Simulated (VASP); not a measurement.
```
Ba
1.0
   -2.57439     2.48139     2.53177
    2.57439    -2.48139     2.53177
    2.57439     2.48139    -2.53177
Ba
1
Cartesian
  0.00000   0.00000   0.00000
```

The base run (VASP): PBE GGA, plane waves, VASP's PBE PAW potentials (set 64). Settings: 400 eV cut-off, 9×9×9 Γ-centred mesh, first-order Methfessel-Paxton smearing of 0.10 eV, potentials Ba_sv.

One setting is varied; ΔE counts from the base run. The base run took about 20 core-seconds. Costs are core time on shared hosts, one run each; read them as rough ratios.

```csv
setting,cost over the base run,electronic steps,ΔE (meV/atom)
base run,reference,11,0.0
ALGO = Conjugate,within a factor of 2,14,0.0
ALGO = VeryFast,within a factor of 2,19,0.0
ALGO = Fast,within a factor of 2,11,0.0
ALGO = All,within a factor of 2,14,0.0
ALGO = Damped,?,?,0.0
```

Task: Fill in the missing entries.

Result: 
- ALGO = Damped, cost over the base run: about 3 times
- ALGO = Damped, electronic steps: 38

Left out are runs that failed, have no time on record or changed the cell.

The compound is Ba in the bcc structure. The cell was not relaxed at this level, it is distorted from the ideal structure.
